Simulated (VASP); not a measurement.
All values below come from PBEsol GGA, VASP's PBE PAW potentials (set 64) (plane waves; VASP 6.6.1).

Input for VASP

INCAR:
```
SYSTEM = Se
PREC = Accurate
ENCUT = 500
EDIFF = 1E-6
NELM = 100
ALGO = Normal
LREAL = .FALSE.
LASPH = .TRUE.
ISMEAR = 0
SIGMA = 0.05
GGA = PS
LMAXMIX = 4
LWAVE = .FALSE.
LCHARG = .FALSE.
IBRION = 2
ISIF = 3
NSW = 40
EDIFFG = -0.02
PSTRESS = 100
```

**KPOINTS**
```
Automatic mesh
0
G
  7 7 5
```

POSCAR:
```
Se
1.0
  1.8306600210  -3.1707961408   0.0000000000
  1.8306600210   3.1707961408   0.0000000000
  0.0000000000   0.0000000000   5.1465617495
Se
3
Cart
  2.3448414339  -2.2802078169   3.4310428819
  2.6329572162   0.0000000000   5.1465617495
  2.3448414339   2.2802078169   1.7155188676
```

POTCAR, in this order: Se (PBE.64 set). Program: vasp_std.

Without a dispersion term in the relaxation, distances and binding between the weakly bound layers, chains or molecules are unreliable, and so is what depends on them.

### Question
What does the run give for the energy per atom (σ→0), without the pressure–volume term?

### Answer

```
Property                        Value
---------------------  --------------
energy per atom (σ→0)  -3.754 eV/atom
```

File OSZICAR:
```
...
DAV:   5    -0.113022980817E+02   -0.30922E-03   -0.30919E-03  1002   0.411E-01    0.862E+00
DAV:   6    -0.112734345136E+02    0.28864E-01   -0.17755E-02   907   0.981E-01    0.524E+00
DAV:   7    -0.112633977553E+02    0.10037E-01   -0.32963E-02   907   0.132E+00    0.140E-01
DAV:   8    -0.112629195396E+02    0.47822E-03   -0.48184E-03   867   0.511E-01    0.911E-02
DAV:   9    -0.112629392270E+02   -0.19687E-04   -0.13010E-04   967   0.877E-02    0.300E-02
DAV:  10    -0.112629396232E+02   -0.39618E-06   -0.10242E-05   947   0.253E-02    0.432E-03
DAV:  11    -0.112629394370E+02    0.18619E-06   -0.24872E-06   556   0.116E-02
   1 F= -.75337657E+01 E0= -.75337657E+01  d E =-.753377E+01
```

The compound is Se in the trig structure. It was relaxed first under an external pressure of 10 GPa. F and E0 in the last line of OSZICAR therefore include the pressure–volume term (an enthalpy per cell), while the DAV lines give the energy without it.
